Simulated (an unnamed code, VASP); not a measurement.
# Cross-check of H9C7 (C wire along [111], 14 atoms a period, H-terminated) between VASP and the unnamed code, part 2 of 2

One calculation is typed for both programs; each brings its own data sets. How far apart do they land? Of the first pair: The structure shown is the start of the unnamed-code relaxation below; VASP solves that cell, so the two are compared at the walk's first step.

VASP 6.6.1 and the unnamed code.

So far. Step 4 (Differences): The forces differ by 11 meV/Å r.m.s., which is 3.3 % of the r.m.s. force of 0.335 eV/Å (both taken over all components). Step 5 (unnamed code: relaxation, PBE): This is the run of step 2 again, met here at its other cell.

### Step 6. VASP: single point, PBE, cell relaxed in part, pair 2

Level of this step: PBE; plane waves and PAW (C, H) (VASP).

The same cell, functional, mesh and smearing now go to VASP, with its own data sets.

The input, INCAR:

```
SYSTEM = H9C7
PREC = Accurate
ENCUT = 600
EDIFF = 1E-06
NELM = 120
ISMEAR = -1
SIGMA = 0.05
LREAL = Auto
ALGO = Normal
GGA = PE
NBANDS = 60
LORBIT = 11
LWAVE = .FALSE.
LCHARG = .FALSE.
ISIF = 2
LASPH = .TRUE.
GGA_COMPAT = .FALSE.
EFERMI = MIDGAP
KPAR = 4
```

The input, POSCAR:

```
H9C7
1.0
   11.1530000000      0.0000000000      0.0000000000
    0.0000000000     11.8270000000      0.0000000000
    0.0000000000      0.0000000000      6.3617675817
C H
14 18
Direct
    0.3882398923      0.4391545614      0.0070500776
    0.6117601077      0.4391545614      0.0070500776
    0.3883192021      0.4391943966      0.2483943500
    0.5000000000      0.6216084208      0.2484009479
    0.6116807979      0.4391943966      0.2483943500
    0.3883192021      0.5608056034      0.3349389835
    0.5000000000      0.3783915792      0.3349323855
    0.6116807979      0.5608056034      0.3349389835
    0.3882398923      0.5608454386      0.5762832558
    0.5000000000      0.3783065481      0.5762795817
    0.6117601077      0.5608454386      0.5762832558
    0.5000000000      0.5000008644      0.6667909042
    0.5000000000      0.4999991356      0.9165424292
    0.5000000000      0.6216934519      0.0070537518
    0.3071950387      0.6049638715      0.2786734870
    0.5000000000      0.2900572661      0.2786666044
    0.6928049613      0.6049638715      0.2786734870
    0.3071950387      0.3950361285      0.3046598464
    0.5000000000      0.7099427339      0.3046667291
    0.6928049613      0.3950361285      0.3046598464
    0.3057645605      0.5194399075      0.6320520211
    0.3850205990      0.6489021744      0.6320636920
    0.4207394638      0.3316512907      0.6320549780
    0.5792605362      0.3316512907      0.6320549780
    0.6149794010      0.6489021744      0.6320636920
    0.6942354395      0.5194399075      0.6320520211
    0.3057645605      0.4805600925      0.9512813123
    0.3850205990      0.3510978256      0.9512696415
    0.4207394638      0.6683487093      0.9512783555
    0.5792605362      0.6683487093      0.9512783555
    0.6149794010      0.3510978256      0.9512696415
    0.6942354395      0.4805600925      0.9512813123
```

The input, KPOINTS:

```
Automatic mesh
0
Gamma
1 1 13
0 0 0
```

The projector-augmented-wave data sets are C and H (PBE family, release 64).

Run with:

```bash
$ mpirun -np 4 vasp_std
```

The program printed:

```text
[... set-up lines as in an earlier step ...]
 entering main loop
       N       E                     dE             d eps       ncg     rms          rms(c)
DAV:   1     0.582032561496E+03    0.58203E+03   -0.27853E+04   848   0.102E+03
DAV:   2    -0.922702778634E+02   -0.67430E+03   -0.63874E+03  1240   0.224E+02
DAV:   3    -0.206527079924E+03   -0.11426E+03   -0.11363E+03  1064   0.959E+01
DAV:   4    -0.210667127642E+03   -0.41400E+01   -0.41302E+01  1208   0.231E+01
[...]
DAV:  20    -0.193710306862E+03   -0.19589E-04   -0.30767E-06   848   0.441E-03    0.610E-04
DAV:  21    -0.193710308404E+03   -0.15425E-05   -0.29005E-07   872   0.169E-03    0.490E-04
DAV:  22    -0.193710309053E+03   -0.64889E-06   -0.10801E-07   712   0.104E-03
   1 F= -.19371031E+03 E0= -.19371031E+03  d E =-.229574E-20
```

OUTCAR, selected parts (step 6):

```text
  Total       -0.0693035     -0.0811639     -0.0525020      0.0000000     -0.0009874      0.0000000
  in kB       -0.1323188     -0.1549634     -0.1002402      0.0000000     -0.0018852      0.0000000
  external PRESSURE =      -0.1291741 kB  Pullay stress =       0.0000000 kB

 POSITION                                       TOTAL-FORCE (eV/Angst)
 -----------------------------------------------------------------------------------
      4.33004      5.19388      0.04485         0.002784      0.001920     -0.007120
      6.82296      5.19388      0.04485        -0.002784      0.001920     -0.007120
      4.33092      5.19435      1.58023        -0.003767     -0.001801      0.004692
      5.57650      7.35176      1.58027         0.000000      0.002487      0.005043
      6.82208      5.19435      1.58023         0.003767     -0.001801      0.004692
      4.33092      6.63265      2.13080        -0.003767      0.001801     -0.004692
      5.57650      4.47524      2.13076         0.000000     -0.002487     -0.005043
      6.82208      6.63265      2.13080         0.003767      0.001801     -0.004692
      4.33004      6.63312      3.66618         0.002784     -0.001920      0.007120
      5.57650      4.47423      3.66616         0.000000      0.005174      0.008222
      6.82296      6.63312      3.66618        -0.002784     -0.001920      0.007120
      5.57650      5.91351      4.24197         0.000000     -0.000151      0.013101
      5.57650      5.91349      5.83083         0.000000      0.000151     -0.013101
      5.57650      7.35277      0.04487         0.000000     -0.005174     -0.008222
[...]
-----------------------------------------------------------------------------------
    total drift:                                0.000000      0.000000     -0.000001

  FREE ENERGIE OF THE ION-ELECTRON SYSTEM (eV)
  ---------------------------------------------------
  free  energy   TOTEN  =      -193.7103090531 eV

  energy  without entropy=     -193.7103090531  energy(sigma->0) =     -193.71030905

[... 1 part as in an earlier step ...]

[... 2 further parts left out ...]
[key lines of the parts left out:]
E-fermi :  -1.9558
```

### Step 7. Differences

What differs besides the data sets and the points named for the pairs above, as far as they apply: the cutoff is 420 eV in the unnamed code and 600 eV in VASP (PREC = Accurate, projectors in real space); the unnamed code's pressure holds a Pulay correction, VASP's none. Total energies have different zeros and are not compared.

Both answers:

```csv
quantity,unnamed code,VASP,difference
pressure (GPa),0.00,-0.01,+0.02
gap on the k mesh (eV),4.762,4.764,-0.003
```

The largest component of a force difference here is 19 meV/Å. A gap on the mesh is an upper bound, since the band edges may lie between its points.

### Step 8. Results

| Quantity | Value |
| --- | --- |
| r.m.s. force difference (single point, PBE, start cell, pair 1) | 3.3 % of the r.m.s. force |
| difference in gap on the k mesh (single point, PBE, cell relaxed in part, pair 2) | -0.0025 eV |
| r.m.s. force difference (single point, PBE, cell relaxed in part, pair 2) | 9.0 meV/Å |

**Reading.** The r.m.s. force difference is 3.3 % of the r.m.s. force (single point, PBE, start cell, pair 1), beyond the 3 % picked in this series as the mark of a large difference. How closely two codes agree says nothing of how well the functional describes the real material.

[Lines on the potential files, build, host, timing and source positions are cut from VASP's logs without a mark.]

[Logs are printed without paths, hosts, clocks, repeated set-up lines and the standing remarks that a program may print on its own settings, such as how far it seeks lower states.]

[Hosts, paths, dates, database ids (printed as entryN), source tags and the programs' standing remarks are cut or masked in the printed files.]

[VASP runs that did not converge can be left out without a line of their own.]
